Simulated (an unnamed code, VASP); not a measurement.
**TaO2: VASP beside the unnamed code**

INCAR

```
  PREC = Accurate
  ENCUT = 520
  EDIFF = 1E-6
  ISMEAR = 0
  SIGMA = 0.1
  LREAL = F
  LASPH = T
  NELM = 100
  ALGO = Fast
  ISIF = 2
  LWAVE = F
  LCHARG = F
  LDIPOL = T
  IDIPOL = 3
  DIPOL = 0.5 0.5 0.500
  GGA = PE
  IVDW = 12
  NBANDS = 18
```

File KPOINTS:

```
Automatic mesh
0
Gamma
  18 18 1
```

The input POSCAR:

```
TaO2
1.0
    2.8480000000      0.0000000000      0.0000000000
   -1.4240000000      2.4664403500      0.0000000000
    0.0000000000      0.0000000000     32.0000000000
Ta O
1 2
Direct
    0.0000000000      0.0000000000      0.5000000000
    0.3333333333      0.6666666667      0.5369687500
    0.3333333333      0.6666666667      0.4630312500
```

Input for the unnamed code:

```yaml
crystal:
  lattice:
    - [2.848, 0.0, 0.0]
    - [-1.424, 2.46644035, 0.0]
    - [0.0, 0.0, 32.0]
  atoms:
    - { symbol: Ta, position: [0.0, 0.0, 0.5] }
    - { symbol: O, position: [0.3333333333, 0.6666666667, 0.53696875] }
    - { symbol: O, position: [0.3333333333, 0.6666666667, 0.46303125] }
  periodic: [true, true, false]
basis:
  ecutwfc: 420
kpoints:
  mp_grid: { grid: [18, 18, 1] }
hamiltonian:
  xc: pbe
  dispersion: d3bj
scf:
  occupations: { method: gaussian, width: 0.1 }
output:
  forces: true
  stress: true
  eigenvalues: true
```

Alike in both runs: task single point; functional PBE; dispersion D3(BJ); k mesh 18 × 18 × 1; occupations gaussian, width 0.1 eV; no spin polarisation.

|  | VASP | unnamed code |
| --- | --- | --- |
| version | VASP 6.6.1 | unnamed code |
| potentials or method | VASP PAW PBE potentials, release 64 (Ta_pv, O) | scalar-relativistic, plane waves, PAW |
| plane-wave cutoff (eV) | 520 | 420 |
| valence electrons in the cell | 23 | 25 |

VASP gave:

| Property | Result |
| --- | --- |
| gap on the k mesh at the Fermi level (eV) | none |
| rms of the force components (eV/Å) | 0.552 |

Task: Estimate the unnamed code's values.

Result: gap on the k mesh at the Fermi level (eV): none; rms of the force components (eV/Å): 0.492.

Atom by atom the forces differ by 0.060 eV/Å (rms over components). A gap of «none» marks a metal or a gap that the smearing closes. With one functional, cell and mesh, what is left measures potentials, basis and numerics. The two sets of potentials don't hold the same shells in valence.

Caveats: an odd number of electrons without spin polarisation forces a metal; a magnetic or distorted state may lie lower. The runs have no spin-orbit coupling, so splittings on Ta are missing.

Cost of the runs:

|  | VASP | unnamed code |
| --- | --- | --- |
| wall time | not given | 7.7 s |
| run on | 1 core | 1 thread |
| processor | Intel Xeon Platinum 8559C (Emerald Rapids) | Intel Xeon 6975P-C (Granite Rapids) |
| launch command | `mpirun -np 1 vasp_std > vasp.out` | `dft run input.yaml --threads 1 --pin off --max-ram 3072MiB --backend cpu --events-out ev --progress --plain --runs-dir out` |

Each run was timed once on a host shared with other jobs, which can slow it. A run may also have computed things that aren't shown. The unnamed code was a development build. These times show the scale of the cost.
